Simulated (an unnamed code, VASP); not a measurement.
# Cross-check of Nb (Nb(110) film of 5 layers) between VASP and the unnamed code, part 2 of 2

Aim: how closely do two programs agree when they are given the same cell, functional and k mesh? Of the first pair: The structure shown is the end of the unnamed-code relaxation below.

VASP 6.6.1 and the unnamed code.

So far. Step 3 (VASP: single point, PBE, relaxed cell, pair 1): The run ends at a pressure of -0.27 GPa, with forces up to 0.0068 eV/Å.

**6. VASP: single point, PBE, start cell, pair 2**

Level of this step: PBE; plane waves and PAW (Nb_sv) (VASP).

The same cell, functional, mesh and smearing now go to VASP, with its own data sets.

Contents of INCAR:

```
SYSTEM = Nb
PREC = Accurate
ENCUT = 400
EDIFF = 1E-06
NELM = 120
ISMEAR = 1
SIGMA = 0.2
LREAL = .FALSE.
ALGO = Normal
GGA = PE
NBANDS = 40
LASPH = .TRUE.
LORBIT = 11
LWAVE = .FALSE.
LCHARG = .FALSE.
ISIF = 2
LDIPOL = .TRUE.
IDIPOL = 3
DIPOL = 0.5 0.5 0.239
LVHAR = .TRUE.
GGA_COMPAT = .FALSE.
NELMDL = -8
KPAR = 2
```

Contents of POSCAR:

```
Nb
1.0
    1.6234160000      2.2458920000      0.0000000000
   -1.6234160000      2.2458920000      0.0000000000
    0.0000000000      0.0000000000     42.4676190000
Nb
5
Direct
    0.0000000000      0.0000000000      0.1259349624
    0.5000000000      0.5000000000      0.1817667715
    0.0000000000      0.0000000000      0.2394036972
    0.5000000000      0.5000000000      0.2970406230
    0.0000000000      0.0000000000      0.3528724321
```

Contents of KPOINTS:

```
Automatic mesh
0
Gamma
12 12 1
0 0 0
```

The projector-augmented-wave data sets are Nb_sv (PBE family, release 64).

Started as:

```console
> mpirun -np 2 vasp_std
```

Numbers of over 12 decimals in the logs are rounded to 6 here.

Output:

```text
[... set-up lines as in an earlier step ...]
 entering main loop
       N       E                     dE             d eps       ncg     rms          rms(c)
DAV:   1     0.541664310691E+03    0.54166E+03   -0.33897E+04  5096   0.118E+03
DAV:   2     0.938643962354E+01   -0.53228E+03   -0.51763E+03  4296   0.455E+02
DAV:   3    -0.466471650206E+02   -0.56034E+02   -0.54358E+02  5312   0.926E+01
DAV:   4    -0.528910794983E+02   -0.62439E+01   -0.61192E+01  6064   0.328E+01
[...]
DAV:  29    -0.491604169911E+02   -0.37833E-05   -0.12775E-07  2632   0.210E-03    0.492E-04
DAV:  30    -0.491604198640E+02   -0.28730E-05   -0.12874E-07  2672   0.185E-03    0.386E-04
DAV:  31    -0.491604206801E+02   -0.81605E-06   -0.62669E-08  2616   0.155E-03
   1 F= -.49160421E+02 E0= -.49161076E+02  d E =0.196729E-02
```

OUTCAR, selected parts (step 6):

```text
  Total       -0.1497801     -1.1822903     -0.9771514      0.0000000      0.0000000      0.0000000
  in kB       -0.7749224     -6.1168538     -5.0555204      0.0000000      0.0000000      0.0000000
  external PRESSURE =      -3.9824322 kB  Pullay stress =       0.0000000 kB

 POSITION                                       TOTAL-FORCE (eV/Angst)
 -----------------------------------------------------------------------------------
      0.00000      0.00000      5.34816         0.000000      0.000000      0.057152
      0.00000      2.24589      7.71920         0.000000      0.000000     -0.006633
      0.00000      0.00000     10.16690         0.000000      0.000000     -0.000000
      0.00000      2.24589     12.61461         0.000000     -0.000000      0.006633
      0.00000      0.00000     14.98565         0.000000     -0.000000     -0.057152
 -----------------------------------------------------------------------------------
    total drift:                               -0.000000      0.000000     -0.000368

  FREE ENERGIE OF THE ION-ELECTRON SYSTEM (eV)
  ---------------------------------------------------
  free  energy   TOTEN  =       -49.1604206801 eV

  energy  without entropy=      -49.1623879664  energy(sigma->0) =      -49.16107644

[... 3 further parts left out ...]
[key lines of the parts left out:]
E-fermi :   0.0863
```

The run ends at a pressure of -0.40 GPa, with forces up to 0.057 eV/Å.

**7. Side by side**

Forces (eV/Å; atoms numbered as in POSCAR):

```csv
atom,"unnamed code x, y, z","VASP x, y, z"
Nb1,"0.000, 0.000, 0.050","0.000, 0.000, 0.057"
Nb2,"0.000, 0.000, -0.008","0.000, 0.000, -0.007"
Nb3,"0.000, 0.000, 0.000","0.000, 0.000, 0.000"
Nb4,"0.000, 0.000, 0.008","0.000, 0.000, 0.007"
Nb5,"0.000, 0.000, -0.050","0.000, 0.000, -0.057"
```

The forces differ by 2.7 meV/Å r.m.s., which is 12.7 % of the r.m.s. force of 0.021 eV/Å (both taken over all components). Where the cell holds vacuum, a pressure given here is an average over it and none of the material.

**8. The unnamed code: relaxation, PBE**

This run makes the geometry at which the two programs are then compared.

The structure compared here is the end of the unnamed-code relaxation.

This is the run of step 5 again, met here at its other cell.

**9. VASP: single point, PBE, relaxed cell, pair 3**

The same cell, functional, mesh and smearing now go to VASP, with its own data sets.

INCAR is that of step 6.

Contents of POSCAR:

```
Nb
1.0
    1.6396544512      2.2265723390      0.0000000000
   -1.6396544512      2.2265723390      0.0000000000
    0.0000000000      0.0000000000     42.4676193810
Nb
5
Direct
    0.0000000000      0.0000000000      0.1264446730
    0.5000000000      0.5000000000      0.1819904921
    0.0000000000      0.0000000000      0.2394036951
    0.5000000000      0.5000000000      0.2968168980
    0.0000000000      0.0000000000      0.3523627171
```

KPOINTS is that of step 6.

Started as:

```console
> mpirun -np 2 vasp_std
```

Output:

```text
[... set-up lines as in an earlier step ...]
 entering main loop
       N       E                     dE             d eps       ncg     rms          rms(c)
DAV:   1     0.544891917184E+03    0.54489E+03   -0.33820E+04  5096   0.118E+03
DAV:   2     0.876580128761E+01   -0.53613E+03   -0.52163E+03  4352   0.456E+02
DAV:   3    -0.470236045334E+02   -0.55789E+02   -0.54333E+02  5400   0.928E+01
DAV:   4    -0.529145387227E+02   -0.58909E+01   -0.58189E+01  5976   0.321E+01
[...]
DAV:  30    -0.491666390805E+02   -0.23116E-05   -0.92981E-08  2632   0.197E-03    0.437E-04
DAV:  31    -0.491666407935E+02   -0.17130E-05   -0.92266E-08  2664   0.147E-03    0.259E-04
DAV:  32    -0.491666410212E+02   -0.22763E-06   -0.34408E-08  2560   0.998E-04
   1 F= -.49166641E+02 E0= -.49166880E+02  d E =0.718362E-03
```

OUTCAR, selected parts (step 9):

```text
  Total       -0.5115032     -0.4888420     -0.5371411      0.0000000      0.0000000      0.0000000
  in kB       -2.6429071     -2.5258182     -2.7753766      0.0000000      0.0000000      0.0000000
  external PRESSURE =      -2.6480340 kB  Pullay stress =       0.0000000 kB

 POSITION                                       TOTAL-FORCE (eV/Angst)
 -----------------------------------------------------------------------------------
      0.00000      0.00000      5.36980         0.000000      0.000000      0.007395
      0.00000      2.22657      7.72870         0.000000     -0.000000      0.001291
      0.00000      0.00000     10.16691         0.000000     -0.000000     -0.000000
      0.00000      2.22657     12.60511         0.000000     -0.000000     -0.001291
      0.00000      0.00000     14.96401         0.000000     -0.000000     -0.007395
 -----------------------------------------------------------------------------------
    total drift:                                0.000000     -0.000000     -0.000436

  FREE ENERGIE OF THE ION-ELECTRON SYSTEM (eV)
  ---------------------------------------------------
  free  energy   TOTEN  =       -49.1666410212 eV

  energy  without entropy=      -49.1673593836  energy(sigma->0) =      -49.16688048

[... 1 part as in an earlier step ...]

[... 2 further parts left out ...]
[key lines of the parts left out:]
E-fermi :   0.0895
```

The run ends at a pressure of -0.26 GPa, with forces up to 0.0074 eV/Å.

**10. Differences**

The largest component of a force difference here is 7 meV/Å. Where the cell holds vacuum, a pressure given here is an average over it and none of the material.

**11. What came out**

```json
{"r.m.s. force difference (single point, PBE, relaxed cell, pair 1)": "2.6 meV/Å", "r.m.s. force difference (single point, PBE, start cell, pair 2)": "2.7 meV/Å", "r.m.s. force difference (single point, PBE, relaxed cell, pair 3)": "2.8 meV/Å"}
```

What this shows: The r.m.s. force difference is 2.8 meV/Å (single point, PBE, relaxed cell, pair 3), within the 12 meV/Å picked in this series as the mark of a large difference. How closely two codes agree says nothing of how well the functional describes the real material.

[Lines on the potential files, build, host, timing and source positions are cut from VASP's logs without a mark.]

[Logs are printed without paths, hosts, clocks, repeated set-up lines and the standing remarks that a program may print on its own settings, such as how far it seeks lower states.]

[Hosts, paths, dates, database ids (printed as entryN), source tags and the programs' standing remarks are cut or masked in the printed files.]

[VASP runs that did not converge can be left out without a line of their own.]
